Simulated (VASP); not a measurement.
A cell of EuS (rock salt) near equilibrium:

```
EuS
1.0
    0.00000     2.93793     2.93793
    2.93793     0.00000     2.93793
    2.93793     2.93793     0.00000
Eu S
1 1
Direct
  0.00000   0.00000   0.00000
  0.50000   0.50000   0.50000
```

Computed with PBE GGA, VASP's PBE PAW potentials (set 64) (plane waves; VASP 6.6.1).

The 4f electrons are frozen in the core of the lanthanide potential, so 4f levels, which can set the real gap, and their magnetism are missing.

| run | ΔE (meV/atom) | σxx | σyy | σzz | largest shear component, with its sign (GPa) | gap (eV) |
|---|---|---|---|---|---|---|
| as it is | 0.0 | 0.00 | 0.00 | 0.00 | 0.00 | 2.01 |
| after one change | 1.1 | 0.90 | 0.90 | 0.90 | 0.00 | 1.97 |
Stress is in GPa, positive when the cell is compressed; gaps are those on the k-mesh, and 0.00 means metallic.

Task: What was changed between the two runs?
A) biaxial strain of -1.5 % in the xz plane
B) uniaxial strain of +3.0 % along z
C) isotropic strain of -0.5 %
D) uniaxial strain of -1.0 % along z

Result: C, isotropic strain of -0.5 %

The compound is EuS in the rock salt structure.
